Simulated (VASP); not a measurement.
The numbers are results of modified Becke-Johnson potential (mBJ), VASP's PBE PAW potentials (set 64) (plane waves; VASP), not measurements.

VASP input:

### POSCAR
```
GaN
1.0
  3.1163375935   0.0000000000   0.0000000000
  0.0000000000   3.1799363199   0.0000000000
  0.0000000000   0.0000000000   4.5394913966
Ga N
2 2
direct
  0.0000000000   0.0000000000   0.9984506442
  0.5000000000   0.5000000000   0.4984506442
  0.5000000000   0.0000000000   0.2515493558
  0.0000000000   0.5000000000   0.7515493558
```

### KPOINTS
```
Automatic mesh
0
Gamma
7 7 5
0 0 0
```

INCAR:
```
! general
SYSTEM   =  GaN
PREC     =  Accurate
ENCUT    =  520
LREAL    =  .FALSE.
LASPH    =  .TRUE.

! electronic loop
EDIFF    =  1E-6
NELM     =  200
ALGO     =  Normal
LMAXMIX  =  4
LMIXTAU  =  .TRUE.

! smearing
ISMEAR   =  0
SIGMA    =  0.05

! functional
METAGGA  =  MBJ

! ions
ISIF     =  0

! output
LWAVE    =  .FALSE.
LCHARG   =  .FALSE.
LORBIT   =  11
```

### KPOINTS_OPT
```
k-points along high-symmetry lines
15
Line-mode
Reciprocal
  0.000000   0.000000   0.000000 ! GAMMA
  0.500000   0.500000   0.000000 ! S

  0.000000   0.000000   0.000000 ! GAMMA
  0.000000   0.000000   0.500000 ! Z

  0.000000   0.000000   0.000000 ! GAMMA
  0.500000   0.000000   0.000000 ! X

  0.000000   0.000000   0.000000 ! GAMMA
  0.000000   0.500000   0.000000 ! Y

  0.000000   0.000000   0.000000 ! GAMMA
  0.500000   0.000000   0.500000 ! U

  0.000000   0.000000   0.000000 ! GAMMA
  0.000000   0.500000   0.500000 ! T

  0.500000   0.500000   0.000000 ! S
  0.500000   0.500000   0.500000 ! R

  0.000000   0.000000   0.500000 ! Z
  0.500000   0.500000   0.500000 ! R
```

POTCAR, in this order: Ga_d N (PBE.64 set). Program: vasp_std. Read from the step before: WAVECAR.

Output of the run:

OSZICAR:
```
       N       E                     dE             d eps       ncg     rms          rms(c)
DAV:   1     0.209451980944E+03    0.20945E+03   -0.58499E+00  2942   0.402E+01    0.181E+00
DAV:   2     0.208885035101E+03   -0.56695E+00   -0.48146E+00  2864   0.322E+01    0.404E+00
DAV:   3     0.208345599457E+03   -0.53944E+00   -0.46110E-01  2392   0.634E+00    0.450E+00
DAV:   4     0.209229019814E+03    0.88342E+00   -0.22648E-01  2552   0.567E+00    0.324E+00
DAV:   5     0.211180687863E+03    0.19517E+01   -0.34470E-01  2778   0.417E+00    0.107E+00
DAV:   6     0.211842527175E+03    0.66184E+00   -0.25993E-02  3182   0.222E+00    0.739E-01
DAV:   7     0.212234791554E+03    0.39226E+00   -0.54018E-02  2190   0.169E+00    0.512E-01
DAV:   8     0.212513874945E+03    0.27908E+00   -0.63262E-03  2576   0.718E-01    0.350E-01
DAV:   9     0.212973925257E+03    0.46005E+00   -0.20319E-02  2154   0.123E+00    0.133E-01
DAV:  10     0.212947520063E+03   -0.26405E-01   -0.28692E-03  2814   0.565E-01    0.724E-02
DAV:  11     0.213003143231E+03    0.55623E-01   -0.25138E-04  2442   0.144E-01    0.654E-02
DAV:  12     0.213042128167E+03    0.38985E-01   -0.27205E-04  2354   0.161E-01    0.226E-02
DAV:  13     0.213063992037E+03    0.21864E-01   -0.12037E-04  2378   0.932E-02    0.128E-02
DAV:  14     0.213063775775E+03   -0.21626E-03   -0.50983E-06  2584   0.238E-02    0.105E-02
DAV:  15     0.213064534924E+03    0.75915E-03   -0.19493E-05  2594   0.426E-02    0.160E-02
DAV:  16     0.213065168261E+03    0.63334E-03   -0.10620E-05  2132   0.233E-02    0.179E-02
DAV:  17     0.213062349578E+03   -0.28187E-02   -0.85571E-06  2172   0.227E-02    0.180E-02
DAV:  18     0.213064729540E+03    0.23800E-02   -0.21328E-06  1728   0.133E-02    0.177E-02
DAV:  19     0.213064219867E+03   -0.50967E-03   -0.30071E-07  1056   0.453E-03    0.159E-02
DAV:  20     0.213064253424E+03    0.33558E-04   -0.26706E-07  1056   0.435E-03    0.128E-02
DAV:  21     0.213064020221E+03   -0.23320E-03   -0.14724E-07  1056   0.391E-03    0.106E-02
DAV:  22     0.213063801313E+03   -0.21891E-03   -0.10918E-07  1056   0.307E-03    0.779E-03
DAV:  23     0.213063512053E+03   -0.28926E-03   -0.85509E-08  1056   0.365E-03    0.494E-03
DAV:  24     0.213063033282E+03   -0.47877E-03   -0.50951E-08  1056   0.238E-03    0.260E-03
DAV:  25     0.213062916733E+03   -0.11655E-03   -0.27883E-08  1056   0.174E-03    0.190E-03
DAV:  26     0.213062364305E+03   -0.55243E-03   -0.13196E-08  1056   0.122E-03    0.604E-04
DAV:  27     0.213062206989E+03   -0.15732E-03   -0.81503E-09  1056   0.105E-03    0.189E-04
DAV:  28     0.213062101965E+03   -0.10502E-03   -0.41419E-09  1056   0.660E-04    0.446E-05
DAV:  29     0.213062067585E+03   -0.34380E-04   -0.21555E-09  1056   0.502E-04    0.689E-05
DAV:  30     0.213062036654E+03   -0.30931E-04   -0.12134E-09  1056   0.312E-04    0.682E-05
DAV:  31     0.213062056778E+03    0.20124E-04   -0.65018E-10  1056   0.252E-04    0.996E-06
DAV:  32     0.213062060410E+03    0.36319E-05   -0.33466E-10  1056   0.146E-04    0.143E-05
DAV:  33     0.213062060165E+03   -0.24494E-06   -0.17978E-10  1056   0.116E-04
   1 F= 0.21306206E+03 E0= 0.21306206E+03  d E =-.178145E-14
       N       E                     dE             ncg
       N       E                     dE             ncg
       N       E                     dE             ncg
```

OUTCAR:
```
------------------------ aborting loop because EDIFF is reached ----------------------------------------
  volume of cell :       44.99
      direct lattice vectors                 reciprocal lattice vectors
     3.116337593  0.000000000  0.000000000     0.320889496  0.000000000  0.000000000
     0.000000000  3.179936320  0.000000000     0.000000000  0.314471706  0.000000000
     0.000000000  0.000000000  4.539491397     0.000000000  0.000000000  0.220288996
  FREE ENERGIE OF THE ION-ELECTRON SYSTEM (eV)
  ---------------------------------------------------
  free  energy   TOTEN  =       213.0620601651 eV

  energy  without entropy=      213.0620601651  energy(sigma->0) =      213.06206017

     CMBJ =    1.0000

     CMBJA=   -0.0120

     CMBJB=    1.0230

     CMBJE=    0.5000

    CMBJ =    1.3360

 total charge

# of ion       s       p       d       tot
------------------------------------------
    1        0.640   0.704  10.201  11.545
    2        0.640   0.704  10.201  11.545
    3        1.298   2.587   0.000   3.885
    4        1.298   2.587   0.000   3.885
--------------------------------------------------
tot          3.876   6.582  20.402  30.860
```
(Selected blocks of OUTCAR.)

### OUTCAR
```
 val. band max:        6.0056319625   @ k =   0.0000   0.0000   0.0000

 cond. band min:       8.8682454956   @ k =   0.0000   0.0000   0.0000


 Fermi energy:         6.2550913848

 k-point     1 :       0.0000    0.0000    0.0000
  band No.  band energies     occupation
      1     -10.5367      2.00000
      2      -9.4244      2.00000
      3      -7.3569      2.00000
      4      -7.3398      2.00000
      5      -7.3374      2.00000
      6      -7.1149      2.00000
      7      -7.0445      2.00000
      8      -7.0278      2.00000
      9      -6.9015      2.00000
     10      -6.9011      2.00000
     11      -6.8317      2.00000
     12      -5.7585      2.00000
     13       0.1291      2.00000
     14       3.2822      2.00000
     15       3.5559      2.00000
     16       5.8489      2.00000
     17       5.8764      2.00000
     18       6.0056      2.00000
     19       8.8682      0.00000
     20      10.5941      0.00000
     21      14.3444      0.00000
     22      17.4856      0.00000

 k-point     2 :       0.1429    0.0000    0.0000
  band No.  band energies     occupation
      1     -10.4000      2.00000
      2      -9.4259      2.00000
      3      -7.3305      2.00000
      4      -7.3233      2.00000
      5      -7.2802      2.00000
      6      -7.1255      2.00000
      7      -7.0425      2.00000
      8      -7.0417      2.00000
      9      -6.9090      2.00000
     10      -6.8968      2.00000
     11      -6.8480      2.00000
     12      -5.6564      2.00000
     13       0.2689      2.00000
     14       2.7978      2.00000
     15       3.4651      2.00000
     16       4.8855      2.00000
     17       5.5567      2.00000
     18       5.8231      2.00000
     19       9.8026      0.00000
     20      11.2532      0.00000
     21      14.9549      0.00000
     22      17.1809      0.00000

 k-point     3 :       0.2857    0.0000    0.0000
  band No.  band energies     occupation
      1     -10.0676      2.00000
...
```

mBJ is a potential without an energy functional, so only the levels count.

The compound is GaN in the zinc blende structure, a metastable form; wurtzite is the usual one. This cell is a film held at an in-plane strain of -2 % and +0 %.
